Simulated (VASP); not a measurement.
# Ge4Pt4Se3 (a cell with a defect) in VASP: a series of runs

One crystal, Ge4Pt4Se3 (a cell with a defect), is run at these levels: PBE; tasks: single point.

Program: VASP 6.6.1. These are calculated values, not measurements. Logs are shortened: lines on timing, memory, paths and dates and some standing lists are left out, and cuts for length are marked.

## Step 1: Starting point

The cell holds a defect, 11 atoms: a = 6.060 Å, b = 6.278 Å, c = 6.033 Å, α = 89.92°, β = 89.95°, γ = 90.09°.

The cell was built by a generator and needn't be a form met in nature.

## Step 2: Single point, PBE

INCAR reads:

```
SYSTEM = Ge4Pt4Se3
PREC     = Accurate       ! precision mode
ENCUT    = 520            ! plane-wave cutoff, eV
EDIFF    = 1E-7           ! SCF threshold, eV
ISMEAR   = 0              ! smearing method
SIGMA    = 0.1            ! smearing width, eV
LREAL    = .FALSE.        ! projectors in reciprocal space
LASPH    = .TRUE.         ! aspherical terms in the spheres
NELM     = 100            ! most SCF steps
ALGO     = Fast           ! electronic algorithm
ISIF     = 2              ! what is computed and relaxed
LWAVE    = .FALSE.        ! write WAVECAR
LCHARG   = .FALSE.        ! write CHGCAR
GGA      = PE             ! functional
NBANDS   = 68             ! bands
```

KPOINTS reads:

```
regular mesh
0
G
  3 3 3
  0 0 0
```

POSCAR reads:

```
Ge4Pt4Se3
1.0
    6.0596730000     -0.0046130000      0.0028810000
   -0.0046570000      6.2779030000      0.0041630000
    0.0028700000      0.0041080000      6.0334350000
Ge Pt Se
4 4 3
Direct
    0.3747121526      0.1631530520      0.6194042445
    0.5882416575      0.8407318845      0.1140065831
    0.1134057935      0.1070074184      0.0812921339
    0.8777236762      0.8882651139      0.6094732819
    0.0273684148      0.7192495117      1.0013590792
    0.0124521344      0.2597079707      0.4817413233
    0.4702487916      0.7547184380      0.5107379661
    0.5161476912      0.2868200230      0.9646315816
    0.6236520430      0.4030010293      0.3652716181
    0.9092088007      0.3542369281      0.8775819879
    0.1086634514      0.6540347064      0.3957689432
```

Potentials or basis: VASP PAW PBE potentials, release 64 (Ge_d, Pt, Se).

Started as:

```sh
> cat potpaw_PBE.64/Ge_d/POTCAR potpaw_PBE.64/Pt/POTCAR potpaw_PBE.64/Se/POTCAR > POTCAR
> mpirun -np 1 vasp_std > vasp.out
```

OUTCAR:

```text
SYSTEM = Ge4Pt4Se3
   PREC = Accurate
   ENCUT = 520
   EDIFF = 1E-7
   ISMEAR = 0
   LREAL = .FALSE.
   LASPH = .TRUE.
   NELM = 100
   ISIF = 2
   GGA = PE

 ion  position               nearest neighbor table
   1  0.375  0.163  0.619-   8 2.38   6 2.43   9 2.62   7 2.71
   2  0.588  0.841  0.114-   7 2.55   5 2.85   8 2.97
   3  0.113  0.107  0.081-  10 2.34   5 2.54   6 2.67   8 2.78
   4  0.878  0.888  0.609-  11 2.41   6 2.59   7 2.67   5 2.75
   5  0.027  0.719  0.001-  11 2.46  10 2.51   3 2.54   4 2.75   2 2.85
   6  0.012  0.260  0.482-   1 2.43  10 2.54   4 2.59  11 2.59   9 2.62   3 2.67
   7  0.470  0.755  0.511-  11 2.38   9 2.55   2 2.55   4 2.67   1 2.71
   8  0.516  0.287  0.965-   1 2.38  10 2.47   9 2.61   3 2.78   2 2.97
   9  0.624  0.403  0.365-   7 2.55   8 2.61   6 2.62   1 2.62
  10  0.909  0.354  0.878-   3 2.34   8 2.47   5 2.51   6 2.54
  11  0.109  0.654  0.396-   7 2.38   4 2.41   5 2.46   6 2.59

  LATTYP: Found a triclinic cell.
 ALAT       =     8.5470767040
 B/A-ratio  =     0.7089763729
 C/A-ratio  =     1.0194121055
 COS(alpha) =     0.0004245098
 COS(beta)  =     0.4897994407
 COS(gamma) =     0.7083053370

  Lattice vectors:

 A1 = (   6.0568030000,  -0.0087210000,  -6.0305540000)
 A2 = (   6.0596730000,  -0.0046130000,   0.0028810000)
 A3 = (   0.0017870000,  -6.2820110000,  -6.0375980000)

Analysis of symmetry for initial positions (statically):
=====================================================================
 Subroutine PRICEL returns:
 Original cell was already a primitive cell.

 Routine SETGRP: Setting up the symmetry group for a
 triclinic supercell.

 Subroutine GETGRP returns: Found  1 space group operations
 (whereof  1 operations were pure point group operations)
 out of a pool of  2 trial point group operations.

The static configuration has the point symmetry C_1 .

Analysis of symmetry for dynamics (positions and initial velocities):
=====================================================================
 Subroutine PRICEL returns:
 Original cell was already a primitive cell.

 Routine SETGRP: Setting up the symmetry group for a
 triclinic supercell.

 Subroutine GETGRP returns: Found  1 space group operations
 (whereof  1 operations were pure point group operations)
 out of a pool of  2 trial point group operations.

The dynamic configuration has the point symmetry C_1 .

 Subroutine INISYM returns: Found  1 space group operations
 (whereof  1 operations are pure point group operations),
 and found     1 'primitive' translations

----------------------------------------------------------------------------------------

                                     Primitive cell

  volume of cell :     229.5239

  direct lattice vectors                    reciprocal lattice vectors
     6.059673000 -0.004613000  0.002881000     0.165025537  0.000122469 -0.000078583
    -0.004657000  6.277903000  0.004163000     0.000121312  0.159289020 -0.000108513
     0.002870000  0.004108000  6.033435000    -0.000078884 -0.000109966  0.165743176

  length of vectors
     6.059675441  6.277906108  6.033437081     0.165025601  0.159289103  0.165743231

  position of ions in fractional coordinates (direct lattice)
     0.374712153  0.163153052  0.619404244
     0.588241657  0.840731885  0.114006583
     0.113405794  0.107007418  0.081292134
     0.877723676  0.888265114  0.609473282
     0.027368415  0.719249512  0.001359079
     0.012452134  0.259707971  0.481741323
     0.470248792  0.754718438  0.510737966
     0.516147691  0.286820023  0.964631582
     0.623652043  0.403001029  0.365271618
     0.909208801  0.354236928  0.877581988
     0.108663451  0.654034706  0.395768943

  ion indices of the primitive-cell ions
   primitive index   ion index
                 1           1
                 2           2
                 3           3
                 4           4
                 5           5
                 6           6
                 7           7
                 8           8
                 9           9
                10          10
                11          11

----------------------------------------------------------------------------------------

 KPOINTS: regular mesh

Automatic generation of k-mesh.
 Grid dimensions read from file:
 generate k-points for:    3    3    3

 Generating k-lattice:

  Cartesian coordinates                     Fractional coordinates (reciprocal lattice)
     0.055008512  0.000040823 -0.000026194     0.333333333 -0.000000000  0.000000000
     0.000040437  0.053096340 -0.000036171    -0.000000000  0.333333333  0.000000000
    -0.000026295 -0.000036655  0.055247725     0.000000000  0.000000000  0.333333333

  Length of vectors
     0.055008534  0.053096368  0.055247744

  Shift w.r.t. Gamma in fractional coordinates (k-lattice)
     0.000000000  0.000000000  0.000000000

 Subroutine IBZKPT returns following result:
 ===========================================

 Found     14 irreducible k-points:

 Following reciprocal coordinates:
            Coordinates               Weight
  0.000000  0.000000  0.000000      1.000000
  0.333333 -0.000000  0.000000      2.000000
 -0.000000  0.333333  0.000000      2.000000
  0.333333  0.333333  0.000000      2.000000
 -0.333333  0.333333 -0.000000      2.000000
  0.000000  0.000000  0.333333      2.000000
  0.333333  0.000000  0.333333      2.000000
 -0.333333  0.000000  0.333333      2.000000
  0.000000  0.333333  0.333333      2.000000
  0.333333  0.333333  0.333333      2.000000
 -0.333333  0.333333  0.333333      2.000000
  0.000000 -0.333333  0.333333      2.000000
  0.333333 -0.333333  0.333333      2.000000
 -0.333333 -0.333333  0.333333      2.000000
   k-points           NKPTS =     14   k-points in BZ     NKDIM =     14   number of bands    NBANDS=     68
   number of dos      NEDOS =    301   number of ions     NIONS =     11
   total plane-waves  NPLWV = 110592
   dimension x,y,z NGX =    48 NGY =   48 NGZ =   48
   dimension x,y,z NGXF=    96 NGYF=   96 NGZF=   96
   ions per type =               4   4   3
   NGX,Y,Z   is equivalent  to a cutoff of  13.17, 12.71, 13.23 a.u.
   NGXF,Y,Z  is equivalent  to a cutoff of  26.34, 25.42, 26.45 a.u.
 SYSTEM =  Ge4Pt4Se3
   PREC   = accura    normal or accurate (medium, high low for compatibility)
   ISTART =      0    job   : 0-new  1-cont  2-samecut
   ICHARG =      2    charge: 1-file 2-atom 10-const
   ISPIN  =      1    spin polarized calculation?
   LNONCOLLINEAR =      F non collinear calculations
   LSORBIT =      F    spin-orbit coupling
   LASPH  =      T    aspherical Exc in radial PAW
   ENCUT  =  520.0 eV  38.22 Ry    6.18 a.u.  11.27 11.67 11.22*2*pi/ulx,y,z
   NELM   =    100;   NELMIN=  2; NELMDL= -5     # of ELM steps
   EDIFF  = 0.1E-06   stopping-criterion for ELM
   LREAL  =      F    real-space projection
   EDIFFG = 0.1E-05   stopping-criterion for IOM
   NSW    =      0    number of steps for IOM
   IBRION =     -1    ionic relax: 0-MD 1-quasi-New 2-CG
   NFREE  =      0    steps in history (QN), initial steepest desc. (CG)
   ISIF   =      2    stress and relaxation
   ISYM   =      2    0-nonsym 1-usesym 2-fastsym
   POTIM  = 0.5000    time-step for ionic-motion
   TEBEG  =    0.0;   TEEND  =   0.0 temperature during run
   PSTRESS=    0.0 pullay stress
   NELECT =     114.0000    total number of electrons
   NUPDOWN=      -1.0000    fix difference up-down
   EMIN   =  10.00;   EMAX   =-10.00  energy-range for DOS
   EFERMI =   0.00;   METHOD = LEGACY
   ISMEAR =     0;   SIGMA  =   0.10  broadening in eV -4-tet -1-fermi 0-gaus
   EFERMI_NEDOS =   21; number of points for ismear=-14 and -15
   IALGO  =     68    algorithm
   IMIX   =      4    mixing-type and parameters
     AMIX     =   0.40;   BMIX     =  1.00
     AMIX_MAG =   1.60;   BMIX_MAG =  1.00
  volume/ion in A,a.u.               =      20.87       140.81
  Fermi-wavevector in a.u.,A,eV,Ry     =   1.296484  2.449999 22.869634  1.680871
  Thomas-Fermi vector in A             =   2.427937
   LORBIT       =      0    0 simple, 1 ext, 2 COOP (PROOUT), +10 PAW based schemes
   GGA     = PE    functional components
   LHFCALC =     F    Hartree Fock is set to
   AEXX    =    0.0000 exact exchange contribution
   IVDW    =     0    specifies the selected vdW correction
   LEPSILON=     F    determine dielectric tensor
   LRPA    =     F    only Hartree local field effects (RPA)
 non-spin polarized calculation
 RMM-DIIS sequential band-by-band and
 Gauss-broadening in eV      SIGMA  =   0.10
  energy-cutoff  :      520.00
  volume of cell :      229.52
 maximum number of plane-waves:      6195
 NGX is ok and might be reduce to    48
   NGX = 23   NGY = 23   NGZ = 23

 number of electron     113.9999990 magnetization

 Free energy of the ion-electron system (eV)
  ---------------------------------------------------
  ext. energy  EPLUGINS =         0.00000000
  ---------------------------------------------------
  free energy    TOTEN  =       -55.22727244 eV

  energy without entropy =      -55.21429557  energy(sigma->0) =      -55.22078401

 E-fermi :   5.8214     XC(G=0): -10.7283

 val. band max:        5.7640104869   @ k =  -0.3333   0.0000   0.3333
 cond. band min:       5.8638587859   @ k =   0.0000  -0.3333   0.3333
 fundamental gap:      0.0998482990
 Fermi energy:         5.8214192173

 k-point     1 :       0.0000    0.0000    0.0000
  band No.  band energies     occupation
      1     -19.3559      2.00000
      2     -19.3485      2.00000
      3     -19.3112      2.00000
      4     -19.2793      2.00000
      5     -19.2715      2.00000
      6     -18.5961      2.00000
[... 60 lines left out ...]
     67      10.3292      0.00000
     68      10.9412      0.00000
[... 921 lines left out ...]
     67      10.2796      0.00000
     68      10.5611      0.00000

------------------------ aborting loop because EDIFF is reached ----------------------------------------

  FORCE on cell =-STRESS in cart. coord.  units (eV):
  Direction    XX          YY          ZZ          XY          YZ          ZX
  --------------------------------------------------------------------------------------
  -------------------------------------------------------------------------------------
  Total       -0.8365412     -7.9748063     -1.6472369     -2.5661186     -0.1130662      1.0265215
  in kB       -5.8394246    -55.6676437    -11.4984355    -17.9126329     -0.7892515      7.1655699
  external PRESSURE =     -24.3351679 kB  Pullay stress =       0.0000000 kB

 VOLUME and BASIS-vectors are now :
 -----------------------------------------------------------------------------
  energy-cutoff  :      520.00
  volume of cell :      229.52
      direct lattice vectors                 reciprocal lattice vectors
     6.059673000 -0.004613000  0.002881000     0.165025537  0.000122469 -0.000078583
    -0.004657000  6.277903000  0.004163000     0.000121312  0.159289020 -0.000108513
     0.002870000  0.004108000  6.033435000    -0.000078884 -0.000109966  0.165743176

 POSITION                                       TOTAL-FORCE (eV/Angst)
 -----------------------------------------------------------------------------------
      2.27165      1.02508      3.73889         0.516500     -1.059946     -0.779730
      3.56096      5.27579      0.69305         0.193465      0.224938     -0.175395
      0.68694      0.67159      0.49124         1.322746     -0.268717      1.529566
      5.31633      5.57490      3.68344        -0.581276      0.058686      0.703050
      0.16250      4.51526      0.01127        -0.948930      1.829964     -0.708387
      0.07563      1.63234      2.90767        -0.566726     -0.583757     -0.304609
      2.84750      4.73798      3.08600         2.000151      1.979703     -0.026459
      3.12912      1.80221      5.82272        -0.805652     -1.149757      1.305732
      3.77830      2.52862      2.20732        -0.361449     -1.160084     -0.127138
      5.51038      2.22328      5.29893        -0.668208      1.336955     -0.908629
      0.65655      4.10709      2.39088        -0.100622     -1.207987     -0.508001
 -----------------------------------------------------------------------------------
    total drift:                                0.000863      0.000342     -0.001586

  FREE ENERGIE OF THE ION-ELECTRON SYSTEM (eV)
  ---------------------------------------------------
  free  energy   TOTEN  =       -55.2272724437 eV

  energy  without entropy=      -55.2142955710  energy(sigma->0) =      -55.22078401
```

It took 5.4 min on 1 thread of Intel Xeon Platinum 8259CL at 2.50GHz (Skylake/Cascade Lake), shared host; peak memory 0.42 GiB.

Results:

```
Free energy            : -55.2273 eV
Pressure               : -2.4 GPa
Largest force          : 2.814 eV/Å
Band gap on the k mesh : 0.10 eV, indirect (least direct gap 0.12 eV)
```

Forces on the atoms (eV/Å):
```
Ge   0.516 -1.060 -0.780
Ge   0.193  0.225 -0.175
Ge   1.323 -0.269  1.530
Ge  -0.581  0.059  0.703
Pt  -0.949  1.830 -0.708
Pt  -0.567 -0.584 -0.305
Pt   2.000  1.980 -0.026
Pt  -0.806 -1.150  1.306
Se  -0.361 -1.160 -0.127
Se  -0.668  1.337 -0.909
Se  -0.101 -1.208 -0.508
```

Caveat: spin-orbit coupling is left out, which moves the levels of the heavy elements.

(Part 1 of 2 ends here.)
